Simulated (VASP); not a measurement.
A run of VASP 6.6.1 is set up as follows.

File INCAR:

```
SYSTEM = SmS
PREC     = Accurate       ! precision mode
ENCUT    = 600            ! plane-wave cutoff, eV
EDIFF    = 1E-6           ! SCF threshold, eV
ISMEAR   = 0              ! smearing method
SIGMA    = 0.05           ! smearing width, eV
LREAL    = .False.        ! projectors in reciprocal space
LASPH    = .True.         ! aspherical terms in the spheres
NELM     = 200            ! most SCF steps
ALGO     = Normal         ! electronic algorithm
ISIF     = 2              ! what is computed and relaxed
LWAVE    = .False.        ! write WAVECAR
LCHARG   = .False.        ! write CHGCAR
ISPIN    = 2              ! spin polarisation
MAGMOM   = 6.32 -0.07     ! initial moments
LORBIT   = 11             ! projections on sites
LMAXMIX  = 6              ! l up to which the mixer works
LDAU     = .True.         ! DFT+U
LDAUTYPE = 1            
LDAUL    = 3 -1           ! shell
LDAUU    = 6 0            ! U, eV
LDAUJ    = 0.5 0        
LDAUPRINT= 1            
GGA      = CA             ! functional
NBANDS   = 22             ! bands
GGA_COMPAT= .False.
```

File KPOINTS:

```
regular mesh
0
Gamma
  6 6 6
  0 0 0
```

File POSCAR:

```
SmS
1.0
    0.0000000000      2.9400006200      2.9400006200
    2.9400006200      0.0000000000      2.9400006200
    2.9400006200      2.9400006200      0.0000000000
Sm S
1 1
Direct
    0.5000000000      0.5000000000      0.5000000000
    0.0000000000      0.0000000000      0.0000000000
```

Potentials or basis: VASP PAW PBE potentials, release 64 (Sm, S).

The run is started by

```bash
$ cat potpaw_PBE.64/Sm/POTCAR potpaw_PBE.64/S/POTCAR > POTCAR
$ mpirun -np 1 vasp_std > vasp.out
```

(1) Estimate the net moment.

(2) Predict the site moments.

Results:

(1) 5.92 μB per cell.

(2) Sm +5.59; S -0.06 μB.

Caveat: the magnetic or orbital state may not be the lowest; the cell stands under tension.

Timing: the LDA+U single point behind this (2 atoms in its input) took 46 s of wall time on one MPI rank of Intel Xeon (Emerald Rapids). The host was shared with other jobs, which can slow a run.
